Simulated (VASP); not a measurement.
# K2LiScI6 (Fm-3m) in VASP: further runs

The runs below take K2LiScI6 through single point, with PBE, HSE06.

Program: VASP 6.6.1. These are calculated values, not measurements. Logs are shortened: lines on timing, memory, paths and dates and some standing lists are left out, and cuts for length are marked.

## Step 1: The cell of the first run

It takes space group Fm-3m (No. 225, cubic). The conventional cell has a = 11.711 Å, b = 11.711 Å, c = 11.711 Å, α = 90.00°, β = 90.00°, γ = 90.00°. K (site symmetry -43m) has 12 I at 4.14 Å and 4 Li at 5.07 Å and 4 Sc at 5.07 Å within 5.4 Å. Within 3.9 Å of Li (site symmetry m-3m) lie 6 I at 2.97 Å. Sc (site symmetry m-3m) has 6 I at 2.89 Å within 3.8 Å. Within 3.8 Å of I (site symmetry 4mm) lie 1 Sc at 2.89 Å and 1 Li at 2.97 Å.

## Step 2: Single point, PBE

Input file INCAR:

```
PREC     = Accurate       # precision mode
ENCUT    = 520            # plane-wave cutoff, eV
EDIFF    = 1E-6           # SCF threshold, eV
ISMEAR   = 0              # smearing method
SIGMA    = 0.01           # smearing width, eV
LREAL    = F              # projectors in reciprocal space
LASPH    = T              # aspherical terms in the spheres
NELM     = 100            # most SCF steps
ALGO     = Normal         # electronic algorithm
ISIF     = 2              # what is computed and relaxed
LWAVE    = F              # write WAVECAR
LCHARG   = T              # write CHGCAR
GGA      = PE             # functional
LELF     = T              # ELF
LVHAR    = T            
NBANDS   = 48             # bands
LUSENCCL = F
```

Input file KPOINTS:

```
Automatic mesh
0
Gamma
  2 2 2
```

Input file POSCAR:

```
K2LiScI6
1.0
    0.0000000000      5.8553772128      5.8553772128
    5.8553772128      0.0000000000      5.8553772128
    5.8553772128      5.8553772128      0.0000000000
K Li Sc I
2 1 1 6
Direct
    0.2500000000      0.2500000000      0.2500000000
    0.7500000000      0.7500000000      0.7500000000
    0.0000000000      0.0000000000      0.0000000000
    0.5000000000      0.5000000000      0.5000000000
    0.2533847642      0.7466152358      0.7466152358
    0.2533847642      0.7466152358      0.2533847642
    0.7466152358      0.2533847642      0.7466152358
    0.7466152358      0.2533847642      0.2533847642
    0.7466152358      0.7466152358      0.2533847642
    0.2533847642      0.2533847642      0.7466152358
```

Potentials or basis: VASP PAW PBE potentials, release 64 (K_sv, Li_sv, Sc_sv, I).

Command:

```console
> cat potpaw_PBE.64/K_sv/POTCAR potpaw_PBE.64/Li_sv/POTCAR potpaw_PBE.64/Sc_sv/POTCAR potpaw_PBE.64/I/POTCAR > POTCAR
> mpirun -np 1 vasp_std > vasp.out
```

OUTCAR:

```text
PREC = Accurate
   ENCUT = 520
   EDIFF = 1E-6
   ISMEAR = 0
   LREAL = F
   LASPH = T
   NELM = 100
   ISIF = 2
   GGA = PE

 ion  position               nearest neighbor table
   1  0.250  0.250  0.250-
   2  0.750  0.750  0.750-
   3  0.000  0.000  0.000-   5 2.97   6 2.97   7 2.97   8 2.97   9 2.97  10 2.97
   4  0.500  0.500  0.500-   5 2.89   6 2.89   7 2.89   8 2.89   9 2.89  10 2.89
   5  0.253  0.747  0.747-   4 2.89   3 2.97
   6  0.253  0.747  0.253-   4 2.89   3 2.97
   7  0.747  0.253  0.747-   4 2.89   3 2.97
   8  0.747  0.253  0.253-   4 2.89   3 2.97
   9  0.747  0.747  0.253-   4 2.89   3 2.97
  10  0.253  0.253  0.747-   4 2.89   3 2.97

  LATTYP: Found a face centered cubic cell.
 ALAT       =    11.7107544256

  Lattice vectors:

 A1 = (   0.0000000000,   5.8553772128,   5.8553772128)
 A2 = (   5.8553772128,   0.0000000000,   5.8553772128)
 A3 = (   5.8553772128,   5.8553772128,   0.0000000000)

Analysis of symmetry for initial positions (statically):
=====================================================================
 Subroutine PRICEL returns:
 Original cell was already a primitive cell.

 Routine SETGRP: Setting up the symmetry group for a
 face centered cubic supercell.

 Subroutine GETGRP returns: Found 48 space group operations
 (whereof 48 operations were pure point group operations)
 out of a pool of 48 trial point group operations.

The static configuration has the point symmetry O_h .

Analysis of symmetry for dynamics (positions and initial velocities):
=====================================================================
 Subroutine PRICEL returns:
 Original cell was already a primitive cell.

 Routine SETGRP: Setting up the symmetry group for a
 face centered cubic supercell.

 Subroutine GETGRP returns: Found 48 space group operations
 (whereof 48 operations were pure point group operations)
 out of a pool of 48 trial point group operations.

The dynamic configuration has the point symmetry O_h .

 Subroutine INISYM returns: Found 48 space group operations
 (whereof 48 operations are pure point group operations),
 and found     1 'primitive' translations

----------------------------------------------------------------------------------------

                                     Primitive cell

  volume of cell :     401.5084

  direct lattice vectors                    reciprocal lattice vectors
     0.000000000  5.855377213  5.855377213    -0.085391595  0.085391595  0.085391595
     5.855377213  0.000000000  5.855377213     0.085391595 -0.085391595  0.085391595
     5.855377213  5.855377213  0.000000000     0.085391595  0.085391595 -0.085391595

  length of vectors
     8.280753867  8.280753867  8.280753867     0.147902581  0.147902581  0.147902581

  position of ions in fractional coordinates (direct lattice)
     0.250000000  0.250000000  0.250000000
     0.750000000  0.750000000  0.750000000
     0.000000000  0.000000000  0.000000000
     0.500000000  0.500000000  0.500000000
     0.253384764  0.746615236  0.746615236
     0.253384764  0.746615236  0.253384764
     0.746615236  0.253384764  0.746615236
     0.746615236  0.253384764  0.253384764
     0.746615236  0.746615236  0.253384764
     0.253384764  0.253384764  0.746615236

  ion indices of the primitive-cell ions
   primitive index   ion index
                 1           1
                 2           2
                 3           3
                 4           4
                 5           5
                 6           6
                 7           7
                 8           8
                 9           9
                10          10

----------------------------------------------------------------------------------------

 KPOINTS: Automatic mesh

Automatic generation of k-mesh.
 Grid dimensions read from file:
 generate k-points for:    2    2    2

 Generating k-lattice:

  Cartesian coordinates                     Fractional coordinates (reciprocal lattice)
    -0.042695798  0.042695798  0.042695798     0.500000000  0.000000000  0.000000000
     0.042695798 -0.042695798  0.042695798     0.000000000  0.500000000  0.000000000
     0.042695798  0.042695798 -0.042695798     0.000000000  0.000000000  0.500000000

  Length of vectors
     0.073951291  0.073951291  0.073951291

  Shift w.r.t. Gamma in fractional coordinates (k-lattice)
     0.000000000  0.000000000  0.000000000

 Subroutine IBZKPT returns following result:
 ===========================================

 Found      3 irreducible k-points:

 Following reciprocal coordinates:
            Coordinates               Weight
  0.000000  0.000000  0.000000      1.000000
  0.500000  0.000000  0.000000      4.000000
  0.500000  0.500000  0.000000      3.000000
   k-points           NKPTS =      3   k-points in BZ     NKDIM =      3   number of bands    NBANDS=     48
   number of dos      NEDOS =    301   number of ions     NIONS =     10
   total plane-waves  NPLWV = 262144
   dimension x,y,z NGX =    64 NGY =   64 NGZ =   64
   dimension x,y,z NGXF=   128 NGYF=  128 NGZF=  128
   ions per type =               2   1   1   6
   NGX,Y,Z   is equivalent  to a cutoff of  12.85, 12.85, 12.85 a.u.
   NGXF,Y,Z  is equivalent  to a cutoff of  25.70, 25.70, 25.70 a.u.
 SYSTEM =  unknown system
   PREC   = accura    normal or accurate (medium, high low for compatibility)
   ISTART =      0    job   : 0-new  1-cont  2-samecut
   ICHARG =      2    charge: 1-file 2-atom 10-const
   ISPIN  =      1    spin polarized calculation?
   LNONCOLLINEAR =      F non collinear calculations
   LSORBIT =      F    spin-orbit coupling
   LASPH  =      T    aspherical Exc in radial PAW
   ENCUT  =  520.0 eV  38.22 Ry    6.18 a.u.  15.40 15.40 15.40*2*pi/ulx,y,z
   NELM   =    100;   NELMIN=  2; NELMDL= -5     # of ELM steps
   EDIFF  = 0.1E-05   stopping-criterion for ELM
   LREAL  =      F    real-space projection
   EDIFFG = 0.1E-04   stopping-criterion for IOM
   NSW    =      0    number of steps for IOM
   IBRION =     -1    ionic relax: 0-MD 1-quasi-New 2-CG
   NFREE  =      0    steps in history (QN), initial steepest desc. (CG)
   ISIF   =      2    stress and relaxation
   ISYM   =      2    0-nonsym 1-usesym 2-fastsym
   POTIM  = 0.5000    time-step for ionic-motion
   TEBEG  =    0.0;   TEEND  =   0.0 temperature during run
   PSTRESS=    0.0 pullay stress
   NELECT =      74.0000    total number of electrons
   NUPDOWN=      -1.0000    fix difference up-down
   EMIN   =  10.00;   EMAX   =-10.00  energy-range for DOS
   EFERMI =   0.00;   METHOD = LEGACY
   ISMEAR =     0;   SIGMA  =   0.01  broadening in eV -4-tet -1-fermi 0-gaus
   EFERMI_NEDOS =   21; number of points for ismear=-14 and -15
   IALGO  =     38    algorithm
   IMIX   =      4    mixing-type and parameters
     AMIX     =   0.40;   BMIX     =  1.00
     AMIX_MAG =   1.60;   BMIX_MAG =  1.00
  volume/ion in A,a.u.               =      40.15       270.95
  Fermi-wavevector in a.u.,A,eV,Ry     =   0.931652  1.760568 11.809531  0.867976
  Thomas-Fermi vector in A             =   2.058168
   LORBIT       =      0    0 simple, 1 ext, 2 COOP (PROOUT), +10 PAW based schemes
   GGA     = PE    functional components
   LHFCALC =     F    Hartree Fock is set to
   AEXX    =    0.0000 exact exchange contribution
   IVDW    =     0    specifies the selected vdW correction
   LEPSILON=     F    determine dielectric tensor
   LRPA    =     F    only Hartree local field effects (RPA)
 non-spin polarized calculation
 Gauss-broadening in eV      SIGMA  =   0.01
  energy-cutoff  :      520.00
  volume of cell :      401.51
 maximum number of plane-waves:     10849
 NGX is ok and might be reduce to    64
   NGX = 31   NGY = 31   NGZ = 31

 number of electron      74.0000002 magnetization

 Free energy of the ion-electron system (eV)
  ---------------------------------------------------
  ext. energy  EPLUGINS =         0.00000000
  ---------------------------------------------------
  free energy    TOTEN  =       -32.18563546 eV

  energy without entropy =      -32.18563546  energy(sigma->0) =      -32.18563546

 E-fermi :   1.3697     XC(G=0):  -7.5452

 val. band max:        1.2563697870   @ k =   0.0000   0.0000   0.0000
 cond. band min:       3.2999720060   @ k =   0.0000   0.0000   0.0000
 fundamental gap:      2.0436022190
 Fermi energy:         1.3696663298

 k-point     1 :       0.0000    0.0000    0.0000
  band No.  band energies     occupation
      1     -48.5511      2.00000
      2     -44.7595      2.00000
      3     -28.6288      2.00000
      4     -28.6287      2.00000
      5     -27.1409      2.00000
      6     -27.1409      2.00000
[... 40 lines left out ...]
     47       6.3210      0.00000
     48       6.3210      0.00000

 k-point     2 :       0.5000    0.0000    0.0000
  band No.  band energies     occupation
      1     -48.5511      2.00000
      2     -44.7595      2.00000
      3     -28.6287      2.00000
      4     -28.6287      2.00000
      5     -27.1409      2.00000
      6     -27.1409      2.00000
[... 40 lines left out ...]
     47       6.9312      0.00000
     48       7.0420      0.00000

 k-point     3 :       0.5000    0.5000    0.0000
  band No.  band energies     occupation
      1     -48.5511      2.00000
      2     -44.7595      2.00000
      3     -28.6287      2.00000
      4     -28.6287      2.00000
      5     -27.1409      2.00000
      6     -27.1409      2.00000
[... 40 lines left out ...]
     47       7.2783      0.00000
     48       7.2783      0.00000

------------------------ aborting loop because EDIFF is reached ----------------------------------------

  FORCE on cell =-STRESS in cart. coord.  units (eV):
  Direction    XX          YY          ZZ          XY          YZ          ZX
  --------------------------------------------------------------------------------------
  -------------------------------------------------------------------------------------
  Total        0.4787940      0.4787940      0.4787940      0.0000000      0.0000000     -0.0000000
  in kB        1.9105776      1.9105776      1.9105776      0.0000000      0.0000000     -0.0000000
  external PRESSURE =       1.9105776 kB  Pullay stress =       0.0000000 kB

 VOLUME and BASIS-vectors are now :
 -----------------------------------------------------------------------------
  energy-cutoff  :      520.00
  volume of cell :      401.51
      direct lattice vectors                 reciprocal lattice vectors
     0.000000000  5.855377213  5.855377213    -0.085391595  0.085391595  0.085391595
     5.855377213  0.000000000  5.855377213     0.085391595 -0.085391595  0.085391595
     5.855377213  5.855377213  0.000000000     0.085391595  0.085391595 -0.085391595

 POSITION                                       TOTAL-FORCE (eV/Angst)
 -----------------------------------------------------------------------------------
      2.92769      2.92769      2.92769         0.000000     -0.000000      0.000000
      8.78307      8.78307      8.78307         0.000000     -0.000000      0.000000
      0.00000      0.00000      0.00000         0.000000     -0.000000      0.000000
      5.85538      5.85538      5.85538         0.000000     -0.000000      0.000000
      8.74343      5.85538      5.85538        -0.002827     -0.000000      0.000000
      5.85538      2.96733      5.85538         0.000000      0.002827      0.000000
      5.85538      8.74343      5.85538         0.000000     -0.002827      0.000000
      2.96733      5.85538      5.85538         0.002827     -0.000000      0.000000
      5.85538      5.85538      8.74343         0.000000     -0.000000     -0.002827
      5.85538      5.85538      2.96733         0.000000     -0.000000      0.002827
 -----------------------------------------------------------------------------------
    total drift:                                0.000000      0.000000      0.000000

  FREE ENERGIE OF THE ION-ELECTRON SYSTEM (eV)
  ---------------------------------------------------
  free  energy   TOTEN  =       -32.1856354568 eV

  energy  without entropy=      -32.1856354568  energy(sigma->0) =      -32.18563546
```

It took 38 s on 1 × NVIDIA H100 80GB with 1 thread of AMD EPYC 7R13 (Zen 3), shared host; peak memory 1.5 GiB.

Results:

* Free energy: -32.1856 eV
* Band gap on the k mesh: 2.04 eV

Forces on the atoms (eV/Å):
```
K    0.000  0.000  0.000
K    0.000  0.000  0.000
Li   0.000  0.000  0.000
Sc   0.000  0.000  0.000
I   -0.003  0.000  0.000
I    0.000  0.003  0.000
I    0.000 -0.003  0.000
I    0.003  0.000  0.000
I    0.000  0.000 -0.003
I    0.000  0.000  0.003
```

Caveat: the k points lie up to 0.46 Å⁻¹ apart; the cutoff is under 1.25 times the usual one of these potentials, so pressure, stress and relaxed cells hold a basis-set (Pulay) error; spin-orbit coupling is left out, which moves the levels of the heavy elements. A k mesh can miss the band edges.

## Step 3: Single point, HSE06

POSCAR is that of step 2.

Input file INCAR.step1:

```
SYSTEM = K2LiScI6
ALGO = Normal ; EDIFF = 1E-5
ENCUT = 520 ; GGA = PE
ISIF = 2 ; ISMEAR = 0
LASPH = .True. ; LREAL = .False.
LUSENCCL = .False. ; LWAVE = .True.
NBANDS = 48 ; NELM = 60
PREC = Accurate ; SIGMA = 0.01
```

Input file INCAR.step2:

```
SYSTEM = K2LiScI6
ALGO = Normal ; EDIFF = 1E-6
ENCUT = 520 ; GGA = PE
HFSCREEN = 0.2079 ; ISIF = 2
ISMEAR = 0 ; ISTART = 1
LASPH = .True. ; LCHARG = .True.
LELF = .True. ; LHFCALC = .True.
LREAL = .False. ; LUSENCCL = .False.
LVHAR = .True. ; LWAVE = .False.
NBANDS = 48 ; NELM = 60
PREC = Accurate ; PRECFOCK = Fast
SIGMA = 0.01
```

Input file KPOINTS:

```
k-points
0
Gamma
  2 2 2
  0 0 0
```

Potentials or basis: VASP PAW PBE potentials, release 64 (K_sv, Li_sv, Sc_sv, I).

Command:

```console
> cat potpaw_PBE.64/K_sv/POTCAR potpaw_PBE.64/Li_sv/POTCAR potpaw_PBE.64/Sc_sv/POTCAR potpaw_PBE.64/I/POTCAR > POTCAR
> cp INCAR.step1 INCAR
> mpirun -np 1 vasp_std > vasp.out
> cp INCAR.step2 INCAR
> mpirun -np 1 vasp_std > vasp.out
```

It took 5.1 min on 1 × NVIDIA H100 80GB with 1 thread of AMD EPYC 7R13 (Zen 3), shared host; peak memory 1.5 GiB.

The run converged. Its results:

- Free energy: -38.2222 eV
- Largest force: 0.090 eV/Å
- Band gap on the k mesh: 3.20 eV

Forces in eV/Å, atoms in the order of the input:
```
K    0.000  0.000  0.000
K    0.000  0.000  0.000
Li   0.000  0.000  0.000
Sc   0.000  0.000  0.000
I   -0.090  0.000  0.000
I    0.000  0.090  0.000
I    0.000 -0.090  0.000
I    0.090  0.000  0.000
I    0.000  0.000 -0.090
I    0.000  0.000  0.090
```

Levels at points of the mesh, in eV from the valence-band top:
```
           k point  band 34  band 35  band 36  band 37  band 38  band 39  band 40  band 41
(0.00, 0.00, 0.00)    -0.40     0.00     0.00     0.00     3.20     3.20     3.20     4.23
(0.50, 0.00, 0.00)    -0.52    -0.42    -0.38    -0.38     3.29     3.41     3.41     4.23
(0.50, 0.50, 0.00)    -1.11    -0.59    -0.59    -0.02     3.21     3.63     3.63     3.70
```

Caveat: the k points lie up to 0.46 Å⁻¹ apart; the cutoff is under 1.25 times the usual one of these potentials, so pressure, stress and relaxed cells hold a basis-set (Pulay) error; the PAW data sets were made with another functional, which shifts forces and pressure a little; spin-orbit coupling is left out, which moves the levels of the heavy elements. A k mesh can miss the band edges.
